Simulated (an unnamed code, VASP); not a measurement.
# One calculation of Li2BeS2, two programs

Contents of INCAR:

```
SYSTEM = Li2BeS2
PREC = Accurate
ENCUT = 600
EDIFF = 1E-7
ISMEAR = 0
SIGMA = 0.1
LREAL = .False.
LASPH = .True.
NELM = 60
ALGO = Normal
ISIF = 3
LWAVE = .False.
LCHARG = .False.
GGA = PE
IBRION = 2
NSW = 90
EDIFFG = -0.04
```

KPOINTS

```
Automatic mesh
0
Gamma
  6 6 4
  0 0 0
```

The input POSCAR:

```
Li2BeS2
1.0
    3.2623625600      0.0000000000      0.0000000000
   -1.6311812800      2.8252888500      0.0000000000
    0.0000000000      0.0000000000      6.2030921900
Li Be S
2 1 2
Direct
    0.0000000000      0.0000000000      0.3421991100
    0.3333333300      0.6666666700      0.8421991100
    0.3333333300      0.6666666700      0.2125527500
    0.0000000000      0.0000000000      0.0000000000
    0.3333333300      0.6666666700      0.5000000000
```

Input for the unnamed code:

```yaml
crystal:
  lattice:
    - [3.26236256, 0.0, 0.0]
    - [-1.63118128, 2.82528885, 0.0]
    - [0.0, 0.0, 6.20309219]
  atoms:
    - { symbol: Li, position: [0.0, 0.0, 0.34219911] }
    - { symbol: Li, position: [0.33333333, 0.66666667, 0.84219911] }
    - { symbol: Be, position: [0.33333333, 0.66666667, 0.21255275] }
    - { symbol: S, position: [0.0, 0.0, 0.0] }
    - { symbol: S, position: [0.33333333, 0.66666667, 0.5] }
basis:
  ecutwfc: 420
kpoints:
  mp_grid: { grid: [6, 6, 4] }
hamiltonian:
  xc: pbe
scf:
  occupations: { method: gaussian, width: 0.1 }
  lower_state_search: "off"
output:
  forces: true
  stress: true
  eigenvalues: true
relax:
  adjacent_minimum: "off"
  f_tol: 0.04
  max_steps: 70
  cell: { stress_tol: 0.4 }
```

Alike in both runs: task relaxation of cell and atoms; functional PBE; k mesh 6 × 6 × 4; occupations gaussian, width 0.1 eV; no spin polarisation.

|  | VASP | unnamed code |
| --- | --- | --- |
| version | VASP 6.6.1 | unnamed code |
| potentials or method | VASP PAW PBE potentials, release 64 (Li_sv, Be, S) | scalar-relativistic, plane waves, PAW |
| plane-wave cutoff (eV) | 600 | 420 |
| valence electrons in the cell | 20 | 20 |

|  | VASP | unnamed code | unnamed code less VASP |
| --- | --- | --- | --- |
| gap on the k mesh at the Fermi level, each at its own relaxed structure (eV) | 2.78 | 2.78 | +0.003 |
| relaxed volume (Å³/atom) | 16.40 | 16.41 | +0.013 |
| relaxed cell length with the largest relative difference (Å) | 3.745 | 3.747 | +0.0024 |
| energy change over the relaxation (meV/atom) | -572 | -573 | -1.6 |

Caveats: the cutoff is under 1.25 times the usual one of these potentials, so pressure, stress and relaxed cells hold a basis-set (Pulay) error (VASP); the volume moved by over 15 % (VASP). A hybrid or GW would open this gap; PBE tends to underestimate it. A k mesh can miss the band edges.

Cost of the runs:

|  | unnamed code | VASP |
| --- | --- | --- |
| wall time | 62 s | not given |
| run on | 1 thread | 1 core |
| processor | Intel Xeon at 2.5 GHz (Skylake/Cascade Lake) | Intel Xeon 6975P-C (Granite Rapids) |
| launch command | `dft run input.yaml --threads 1 --pin off --max-ram 2560MiB --backend cpu --events-out ev --progress --plain --runs-dir out` | `mpirun -np 1 vasp_std > vasp.out` |

Each time is that of a single run on a host shared with other jobs, which can slow it. The unnamed code's time covers its whole relaxation, of 9 steps. The unnamed code was a development build.
